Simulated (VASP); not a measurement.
These are r2SCAN meta-GGA, VASP's PBE PAW potentials (set 64) (plane waves; VASP) values and carry that method's errors.

Input for VASP

### POSCAR
```
Ag2O
1
    4.7539795722     0.0000000000     0.0000000000
    0.0000000000     4.7539795722     0.0000000000
    0.0000000000     0.0000000000     4.7539795722
Ag O
4 2
Direct
  0.7500000000   0.2500000000   0.7500000000
  0.2500000000   0.7500000000   0.7500000000
  0.7500000000   0.7500000000   0.2500000000
  0.2500000000   0.2500000000   0.2500000000
  0.0000000000   0.0000000000   0.0000000000
  0.5000000000   0.5000000000   0.5000000000
```

### KPOINTS
```
Automatic mesh
0
gamma
11 11 11
```

**INCAR**
```
ALGO  =  Normal
CSHIFT  =  0.1
EDIFF  =  1E-7
ENCUT  =  520
ISMEAR  =  0
LASPH  =  .TRUE.
LCHARG  =  .FALSE.
LMAXMIX  =  4
LMIXTAU  =  .TRUE.
LOPTICS  =  .TRUE.
LPEAD  =  .TRUE.
LREAL  =  .FALSE.
LWAVE  =  .FALSE.
METAGGA  =  R2SCAN
NBANDS  =  99
NEDOS  =  1001
NELM  =  100
PREC  =  Accurate
SIGMA  =  0.01
SYSTEM  =  Ag2O
```

POTCAR, in this order: Ag O (PBE.64 set). Program: vasp_std.

What VASP printed:

### OUTCAR
```
 ion  position               nearest neighbor table
   1  0.750  0.250  0.750-   5 2.06   6 2.06   4 3.36   2 3.36   3 3.36   3 3.36   4 3.36   2 3.36
                             3 3.36   3 3.36   2 3.36   4 3.36   4 3.36   2 3.36
   2  0.250  0.750  0.750-   5 2.06   6 2.06   4 3.36   1 3.36   3 3.36   3 3.36   4 3.36   1 3.36
                             4 3.36   4 3.36   1 3.36   3 3.36   3 3.36   1 3.36
   3  0.750  0.750  0.250-   5 2.06   6 2.06   4 3.36   1 3.36   2 3.36   1 3.36   2 3.36   1 3.36
                             4 3.36   1 3.36   2 3.36   4 3.36   2 3.36   4 3.36
   4  0.250  0.250  0.250-   5 2.06   6 2.06   3 3.36   1 3.36   2 3.36   1 3.36   2 3.36   2 3.36
                             3 3.36   2 3.36   1 3.36   3 3.36   1 3.36   3 3.36
   5  0.000  0.000  0.000-   1 2.06   2 2.06   3 2.06   4 2.06
   6  0.500  0.500  0.500-   1 2.06   2 2.06   3 2.06   4 2.06
  LATTYP: Found a simple cubic cell.
 ALAT       =     4.7539795722
 Subroutine PRICEL returns:
 Original cell was already a primitive cell.
 Subroutine GETGRP returns: Found 48 space group operations
The static configuration has the point symmetry T_d .
 The point group associated with its full space group is O_h .
The dynamic configuration has the point symmetry T_d .
 Subroutine INISYM returns: Found 48 space group operations
 Subroutine IBZKPT returns following result:
 Found     56 irreducible k-points:

 Following reciprocal coordinates:
            Coordinates               Weight
...
```

**OSZICAR**
```
       N       E                     dE             d eps       ncg     rms          rms(c)
DAV:   1     0.373246321637E+03    0.37325E+03   -0.22505E+04 11088   0.558E+02
DAV:   2    -0.839513735270E+02   -0.45720E+03   -0.38927E+03 12256   0.184E+02
DAV:   3    -0.119527785335E+03   -0.35576E+02   -0.34636E+02 13092   0.538E+01
DAV:   4    -0.119788934700E+03   -0.26115E+00   -0.26073E+00 14000   0.431E+00
DAV:   5    -0.119791125787E+03   -0.21911E-02   -0.21881E-02 14104   0.395E-01    0.212E+01
DAV:   6    -0.101347470731E+03    0.18444E+02   -0.77068E+00 13304   0.171E+01    0.173E+01
DAV:   7    -0.979264885770E+02    0.34210E+01   -0.14679E+00 13069   0.408E+00    0.104E+01
DAV:   8    -0.996267257237E+02   -0.17002E+01   -0.93475E-01 11505   0.374E+00    0.339E+00
DAV:   9    -0.981972200809E+02    0.14295E+01   -0.39305E-01 11496   0.208E+00    0.140E+00
DAV:  10    -0.982597366876E+02   -0.62517E-01   -0.46252E-02 12413   0.771E-01    0.354E-01
DAV:  11    -0.982574613278E+02    0.22754E-02   -0.79962E-02 11386   0.102E+00    0.384E-01
DAV:  12    -0.983511566209E+02   -0.93695E-01   -0.20476E-02 11392   0.492E-01    0.104E-01
DAV:  13    -0.983465885934E+02    0.45680E-02   -0.25407E-03 11686   0.178E-01    0.202E-01
DAV:  14    -0.983524994047E+02   -0.59108E-02   -0.10558E-03 11623   0.126E-01    0.212E-02
DAV:  15    -0.983525025373E+02   -0.31327E-05   -0.24800E-04 12936   0.562E-02    0.204E-02
DAV:  16    -0.983527202364E+02   -0.21770E-03   -0.46789E-05 11772   0.242E-02    0.373E-03
DAV:  17    -0.983527440273E+02   -0.23791E-04   -0.45189E-06 12368   0.851E-03    0.147E-03
DAV:  18    -0.983527440377E+02   -0.10435E-07   -0.44914E-07 12516   0.246E-03
   1 F= -.98352744E+02 E0= -.98352744E+02  d E =-.130681E-18
 imaginary and real dielectric function
```

### OUTCAR
```
------------------------ aborting loop because EDIFF is reached ----------------------------------------
  FORCE on cell =-STRESS in cart. coord.  units (eV):
  Direction    XX          YY          ZZ          XY          YZ          ZX
  --------------------------------------------------------------------------------------
  Total       -0.0046206     -0.0046206     -0.0046206      0.0000000      0.0000000      0.0000000
  in kB       -0.0689033     -0.0689033     -0.0689033      0.0000000      0.0000000      0.0000000
  external PRESSURE =      -0.0689033 kB  Pullay stress =       0.0000000 kB
  volume of cell :      107.44
      direct lattice vectors                 reciprocal lattice vectors
     4.753979572  0.000000000  0.000000000     0.210350084  0.000000000  0.000000000
     0.000000000  4.753979572  0.000000000     0.000000000  0.210350084  0.000000000
     0.000000000  0.000000000  4.753979572     0.000000000  0.000000000  0.210350084
 POSITION                                       TOTAL-FORCE (eV/Angst)
 -----------------------------------------------------------------------------------
      3.56548      1.18849      3.56548         0.000000     -0.000000      0.000000
      1.18849      3.56548      3.56548        -0.000000      0.000000      0.000000
      3.56548      3.56548      1.18849         0.000000     -0.000000      0.000000
      1.18849      1.18849      1.18849         0.000000      0.000000     -0.000000
      0.00000      0.00000      0.00000        -0.000000      0.000000     -0.000000
      2.37699      2.37699      2.37699        -0.000000      0.000000     -0.000000
 -----------------------------------------------------------------------------------
    total drift:                                0.000000      0.000000      0.000000
  FREE ENERGIE OF THE ION-ELECTRON SYSTEM (eV)
  ---------------------------------------------------
  free  energy   TOTEN  =       -98.3527440377 eV

  energy  without entropy=      -98.3527440377  energy(sigma->0) =      -98.35274404

 plasma frequency squared (from intraband transitions) (eV^2)
  --------------------------------------------------------------------------------------
       0.000       0.000       0.000
       0.000       0.000       0.000
       0.000       0.000       0.000

 plasma frequency squared (from interband transitions, int dw w eps(2)(w)) (eV^2)
  --------------------------------------------------------------------------------------
     504.354       0.000      -0.000       0.000      -0.000       0.000
      -0.000      -0.000     504.354       0.000       0.000       0.000
      -0.000      -0.000       0.000      -0.000     504.354       0.000
```
(Selected blocks of OUTCAR.)

**OUTCAR**
```
 val. band max:        4.2124203564   @ k =   0.0000   0.0000   0.0000

 cond. band min:       4.4510755721   @ k =   0.0000   0.0000   0.0000


 Fermi energy:         4.2691731660

 k-point     1 :       0.0000    0.0000    0.0000
  band No.  band energies     occupation
      1     -15.5509      2.00000
      2     -14.9156      2.00000
      3      -2.6198      2.00000
      4      -2.6198      2.00000
      5      -2.6198      2.00000
      6      -0.3181      2.00000
      7      -0.1039      2.00000
      8      -0.1039      2.00000
      9       0.1130      2.00000
     10       0.1130      2.00000
     11       0.1130      2.00000
     12       0.5422      2.00000
     13       0.5422      2.00000
     14       0.5422      2.00000
     15       0.9784      2.00000
     16       0.9784      2.00000
     17       1.1572      2.00000
     18       1.1572      2.00000
     19       1.1572      2.00000
     20       1.3482      2.00000
     21       1.3482      2.00000
     22       1.3482      2.00000
     23       1.4756      2.00000
     24       1.4756      2.00000
     25       1.4756      2.00000
     26       4.2124      2.00000
     27       4.2124      2.00000
     28       4.2124      2.00000
     29       4.4511      0.00000
     30       6.6389      0.00000
     31       6.6389      0.00000
     32      11.8988      0.00000
     33      11.8988      0.00000
     34      11.8988      0.00000
     35      13.3375      0.00000
     36      13.3375      0.00000
     37      13.3375      0.00000
     38      13.3660      0.00000
     39      16.8454      0.00000
     40      16.8454      0.00000
     41      16.8454      0.00000
     42      17.5958      0.00000
     43      17.5958      0.00000
     44      18.3503      0.00000
     45      18.3503      0.00000
     46      18.3503      0.00000
     47      19.8760      0.00000
     48      19.8760      0.00000
     49      19.8760      0.00000
     50      23.8532      0.00000
     51      25.8660      0.00000
...
```

The dielectric response may not be converged in the k-mesh; for small gaps it tends to come out too large.

The compound is Ag2O in the cuprite structure. It was relaxed first.
